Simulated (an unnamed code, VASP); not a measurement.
**Two plane-wave programs on TeP2**

INCAR

```
PREC = Accurate
ENCUT = 600
EDIFF = 1E-6
ISMEAR = 0
SIGMA = 0.1
LREAL = F
LASPH = T
NELM = 60
ALGO = Normal
ISIF = 3
LWAVE = F
LCHARG = F
GGA = PE
IBRION = 2
NSW = 90
EDIFFG = -0.04
```

Contents of KPOINTS:

```
regular mesh
0
Gamma
  6 6 6
```

POSCAR

```
TeP2
1.0
    0.0000000000      3.1157500700      3.1157500700
    3.1157500700      0.0000000000      3.1157500700
    3.1157500700      3.1157500700      0.0000000000
Te P
1 2
Direct
    0.0000000000      0.0000000000      0.0000000000
    0.2500000000      0.2500000000      0.2500000000
    0.7500000000      0.7500000000      0.7500000000
```

Input for the unnamed code:

```yaml
crystal:
  lattice:
    - [0.0, 3.11575007, 3.11575007]
    - [3.11575007, 0.0, 3.11575007]
    - [3.11575007, 3.11575007, 0.0]
  atoms:
    - { symbol: Te, position: [0.0, 0.0, 0.0] }
    - { symbol: P, position: [0.25, 0.25, 0.25] }
    - { symbol: P, position: [0.75, 0.75, 0.75] }
basis:
  ecutwfc: 420
kpoints:
  mp_grid: { grid: [6, 6, 6] }
hamiltonian:
  xc: pbe
scf:
  occupations: { method: gaussian, width: 0.1 }
  lower_state_search: "off"
output:
  forces: true
  stress: true
  eigenvalues: true
relax:
  adjacent_minimum: "off"
  f_tol: 0.04
  max_steps: 70
  cell: { stress_tol: 0.4 }
```

Change from the starting cell: species swapped into the CeO2 type (Fm-3m, No. 225).

Alike in both runs: task relaxation of cell and atoms; functional PBE; k mesh 6 × 6 × 6; occupations gaussian, width 0.1 eV; no spin polarisation.

```csv
,VASP,unnamed code
version,VASP 6.6.1,unnamed code
potentials or method,"VASP PAW PBE potentials, release 64 (Te, P)","scalar-relativistic, plane waves, PAW"
plane-wave cutoff (eV),600,420
valence electrons in the cell,16,26
```

```tsv
	VASP	unnamed code	unnamed code less VASP
gap on the k mesh at the Fermi level, each at its own relaxed structure (eV)	none	none	-
relaxed volume (Å³/atom)	23.32	23.26	-0.056
relaxed cell length with the largest relative difference (Å)	4.625	4.621	-0.0037
energy change over the relaxation (meV/atom)	-105	-106	-1.4
```

A gap of «none» marks a metal or a gap that the smearing closes. The two sets of potentials don't hold the same shells in valence.

Caveats: the volume moved by over 15 % (VASP). Spin-orbit coupling is left out, which matters for the levels of Te.

How long it took:

|  | unnamed code | VASP |
| --- | --- | --- |
| wall time | 3.9 s | not given |
| run on | 1 thread | 1 core |
| processor | Arm Neoverse V2 | Intel Xeon 6975P-C (Granite Rapids) |
| launch command | `dft run input.yaml --threads 1 --pin off --max-ram 2048MiB --backend cpu --events-out ev --progress --plain --runs-dir out` | `mpirun -np 1 vasp_std > vasp.out` |

Each run was timed once on a host shared with other jobs, which can slow it. The unnamed code's time covers its whole relaxation, of 3 steps. The unnamed code was a development build. These times show the scale of the cost.
